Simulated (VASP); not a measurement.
Method: PBEsol GGA, VASP's PBE PAW potentials (set 64) (plane waves; VASP 6.6.1).

The input files of a VASP run:

**KPOINTS**
```
Automatic mesh
0
G
  7 7 4
```

POSCAR:
```
SiGe
1.0
  3.7749367333   0.0000000000   0.0000000000
 -1.8874683666   3.2691910980   0.0000000000
  0.0000000000   0.0000000000   6.2342272696
Si Ge
2 2
Cart
 -0.0000018874   2.1794618217   0.0036611404
  1.8874702541   1.0897292763   3.1207747752
 -0.0000018874   2.1794618217   2.3341740857
  1.8874702541   1.0897292763   5.4512877205
```

**INCAR**
```
ALGO = Normal
EDIFF = 1E-6
EDIFFG = -0.02
ENCUT = 500
GGA = PS
IBRION = 2
ISIF = 3
ISMEAR = 0
LASPH = T
LCHARG = F
LMAXMIX = 4
LREAL = F
LWAVE = F
NELM = 100
NSW = 40
PREC = Accurate
PSTRESS = 100
SIGMA = 0.05
SYSTEM = SiGe
```

POTCAR, in this order: Si Ge_d (PBE.64 set). Program: vasp_std.

Task: Predict the energy per atom (σ→0), without the pV term.

Result: 
The energy per atom (σ→0) is -5.255 eV/atom. F and E0 in the last line of OSZICAR are enthalpies of the whole cell: they include the pV term from PSTRESS.

### OSZICAR
```
...
DAV:   7    -0.210193540931E+02    0.15841E+00   -0.28264E-01  1116   0.349E+00    0.263E-01
DAV:   8    -0.210216671473E+02   -0.23131E-02   -0.22997E-02  1336   0.173E+00    0.112E-01
DAV:   9    -0.210218113773E+02   -0.14423E-03   -0.49124E-04  1364   0.230E-01    0.913E-02
DAV:  10    -0.210218948801E+02   -0.83503E-04   -0.13827E-04  1332   0.126E-01    0.318E-02
DAV:  11    -0.210219169065E+02   -0.22026E-04   -0.29181E-05  1176   0.351E-02    0.645E-03
DAV:  12    -0.210219180933E+02   -0.11869E-05   -0.22465E-06  1094   0.109E-02    0.267E-03
DAV:  13    -0.210219184662E+02   -0.37281E-06   -0.44273E-07   714   0.662E-03
   1 F= -.16219920E+02 E0= -.16219917E+02  d E =-.162199E+02
```

The structure was generated: SiGe was put into the wurtzite type (P6_3mc), which need not be its known phase. It was relaxed first under an external pressure of 10 GPa.
